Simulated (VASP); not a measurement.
Here is a VASP 6.6.1 calculation.

File INCAR:

```
ALGO = Normal
EDIFF = 1E-6
ENCUT = 520
GGA = PS
ISIF = 2
ISMEAR = -1
LASPH = True
LCHARG = False
LREAL = False
LWAVE = False
NBANDS = 11
NELM = 100
PREC = Accurate
SIGMA = 0.08
```

File KPOINTS:

```
k-points
0
Gamma
  17 17 9
```

POSCAR

```
Si
1.0
    2.6926476005      0.0000000000      0.0000000000
   -1.3463238003      2.3319012254      0.0000000000
    0.0000000000      0.0000000000      4.4453351810
Si
2
Direct
    0.3333333333      0.6666666667      0.2500000000
    0.6666666667      0.3333333333      0.7500000000
```

Potentials or basis: VASP PAW PBE potentials, release 64 (Si).

The run is started by

```bash
$ cat potpaw_PBE.64/Si/POTCAR > POTCAR
$ mpirun -np 1 vasp_std > vasp.out
```

(1) What does it give for the pressure?

(2) Estimate the band gap on the k mesh.

## Answers

(1) 0.1 GPa.

(2) none (metal or under the smearing width).

Caveat: the PAW data sets were made with another functional, which shifts forces and pressure a little.

Time and hardware: the PBEsol single point behind this (2 atoms in its input) took 36 s of wall time on one MPI rank of Intel Xeon Platinum 8259CL (Skylake/Cascade Lake). The host was shared with other jobs, which can slow a run.
